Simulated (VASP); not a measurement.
# LaS in VASP: a series of runs, part 2 of 2

VASP 6.6.1.

## (5) Single point, r2SCAN

This run uses another cell than the first one, of 22.99 Å³/atom.

The input, POSCAR:

```
LaS
1.0
    3.6122053392      0.0000000000      0.0000000000
    0.0000000000      3.6122053392      0.0000000000
    0.0000000000      0.0000000000      3.5242875868
La S
1 1
Direct
    0.0000000000      0.0000000000      0.0000000000
    0.5000000000      0.5000000000      0.5000000000
```

The input, INCAR.step1:

```
PREC = Accurate
ENCUT = 550
ISMEAR = 1
SIGMA = 0.1
LREAL = F
LASPH = T
NELM = 200
NBANDS = 16
GGA = PE
ALGO = Normal
EDIFF = 1E-5
LWAVE = T
LCHARG = F
GGA_COMPAT = F
LMAXMIX = 6
```

The input, INCAR.step2:

```
PREC = Accurate
ENCUT = 550
EDIFF = 1E-6
ISMEAR = 1
SIGMA = 0.1
LREAL = F
LASPH = T
NELM = 200
ALGO = Normal
ISIF = 2
LWAVE = F
LCHARG = F
METAGGA = R2SCAN
LMIXTAU = T
NBANDS = 16
ISTART = 1
GGA_COMPAT = F
LMAXMIX = 6
```

The input, KPOINTS:

```
regular mesh
0
Gamma
  5 5 5
```

Potentials or basis: VASP PAW PBE potentials, release 64 (La, S).

Started as:

```console
$ cat potpaw_PBE.64/La/POTCAR potpaw_PBE.64/S/POTCAR > POTCAR
$ cp INCAR.step1 INCAR
$ mpirun -np 1 vasp_std > vasp.out
$ cp INCAR.step2 INCAR
$ mpirun -np 1 vasp_std > vasp.out
```

OUTCAR:

```text
PREC = Accurate
   ENCUT = 550
   EDIFF = 1E-6
   ISMEAR = 1
   LREAL = F
   LASPH = T
   NELM = 200
   ISIF = 2
   METAGGA = R2SCAN
   ISTART = 1

 ion  position               nearest neighbor table
   1  0.000  0.000  0.000-   2 3.10   2 3.10   2 3.10   2 3.10   2 3.10   2 3.10   2 3.10   2 3.10

   2  0.500  0.500  0.500-   1 3.10   1 3.10   1 3.10   1 3.10   1 3.10   1 3.10   1 3.10   1 3.10

  LATTYP: Found a simple tetragonal cell.
 ALAT       =     3.6122053392
 C/A-ratio  =     0.9756609206

  Lattice vectors:

 A1 = (   3.6122053392,   0.0000000000,   0.0000000000)
 A2 = (   0.0000000000,   3.6122053392,   0.0000000000)
 A3 = (   0.0000000000,   0.0000000000,   3.5242875868)

Analysis of symmetry for initial positions (statically):
=====================================================================
 Subroutine PRICEL returns:
 Original cell was already a primitive cell.

 Routine SETGRP: Setting up the symmetry group for a
 simple tetragonal supercell.

[... 156 lines left out ...]
  free energy    TOTEN  =       -41.97437658 eV

  energy without entropy =      -41.97213923  energy(sigma->0) =      -41.97363080

 E-fermi :   9.9918     XC(G=0): -11.1153

 val. band max:        9.9784485782   @ k =   0.2000   0.0000   0.4000
 cond. band min:      10.4131903833   @ k =   0.2000   0.2000   0.0000
 fundamental gap:      0.4347418051
 Fermi energy:         9.9918229002

 k-point     1 :       0.0000    0.0000    0.0000
  band No.  band energies     occupation
      1     -24.5471      2.00000
      2      -7.3989      2.00000
      3      -7.3989      2.00000
      4      -7.2700      2.00000
      5      -4.7096      2.00000
      6       7.1517      2.00000
[... 319 lines left out ...]
      3      -8.0676      2.00000
      4      -8.0419      2.00000
      5      -3.6264      2.00000
      6       4.0878      2.00000
[... 8 lines left out ...]
     15      12.2195      0.00000
     16      13.5307      0.00000

------------------------ aborting loop because EDIFF is reached ----------------------------------------

  FORCE on cell =-STRESS in cart. coord.  units (eV):
  Direction    XX          YY          ZZ          XY          YZ          ZX
  --------------------------------------------------------------------------------------
  -------------------------------------------------------------------------------------
  Total       -0.2664944     -0.2664944      0.5515440      0.0000000      0.0000000     -0.0000000
  in kB       -9.2850119     -9.2850119     19.2165129      0.0000000      0.0000000     -0.0000000
  external PRESSURE =       0.2154964 kB  Pullay stress =       0.0000000 kB

 VOLUME and BASIS-vectors are now :
 -----------------------------------------------------------------------------
  energy-cutoff  :      550.00
  volume of cell :       45.99
      direct lattice vectors                 reciprocal lattice vectors
     3.612205339  0.000000000  0.000000000     0.276839190  0.000000000  0.000000000
     0.000000000  3.612205339  0.000000000     0.000000000  0.276839190  0.000000000
     0.000000000  0.000000000  3.524287587     0.000000000  0.000000000  0.283745289

 POSITION                                       TOTAL-FORCE (eV/Angst)
 -----------------------------------------------------------------------------------
      0.00000      0.00000      0.00000         0.000000      0.000000      0.000000
      1.80610      1.80610      1.76214         0.000000      0.000000      0.000000
 -----------------------------------------------------------------------------------
    total drift:                               -0.000000     -0.000000      0.000000

  FREE ENERGIE OF THE ION-ELECTRON SYSTEM (eV)
  ---------------------------------------------------
  free  energy   TOTEN  =       -41.9743765844 eV

  energy  without entropy=      -41.9721392321  energy(sigma->0) =      -41.97363080
```

Run time: 2.5 min. Hardware: 1 thread of AMD EPYC (Zen 4), shared host; peak memory 0.15 GiB.

What came out:

| Item | Value |
| --- | --- |
| Free energy | -41.9744 eV |
| Pressure | 0.0 GPa |
| Band gap on the k mesh | zero (an odd number of electrons rules out a gap without spin polarisation) |

Stress tensor (GPa, compression positive):
```
-0.93  0.00  0.00
 0.00 -0.93  0.00
 0.00  0.00  1.92
```

Caveat: the PAW data sets were made with another functional, which shifts forces and pressure a little; spin-orbit coupling is left out, which moves the levels of the heavy elements; an odd number of electrons without spin polarisation forces a metal; a magnetic or distorted state may lie lower.

## (6) The runs side by side

| cell | k mesh | gap on the mesh (eV) | pressure (GPa) |
| --- | --- | --- | --- |
| a = 3.568 Å, 2 atoms | 5 × 5 × 5 | none | 1.1 |
| a = 3.603 Å, 2 atoms | 5 × 5 × 5 | none | -1.4 |
| a = 3.612, b = 3.612, c = 3.524 Å, 2 atoms | 5 × 5 × 4 | none | -0.1 |
| a = 3.612, b = 3.612, c = 3.524 Å, 2 atoms | 5 × 5 × 5 | none | 0.0 |

Alike in all rows: task single point; level r2SCAN; potentials or basis VASP PAW PBE potentials, release 64 (La, S); no spin polarisation; cutoff (eV) 550; smearing methfessel-paxton 0.1 eV.

Caveats: some runs use coarse meshes; the PAW data sets were made with another functional, which shifts forces and pressure a little; spin-orbit coupling is left out, which moves the levels of the heavy elements; an odd number of electrons without spin polarisation forces a metal; a magnetic or distorted state may lie lower.

Total energies depend on the potentials used, so only differences within one code and one set of settings carry meaning.

The gap in the log of VASP goes by the Fermi energy; the results here count the filled bands.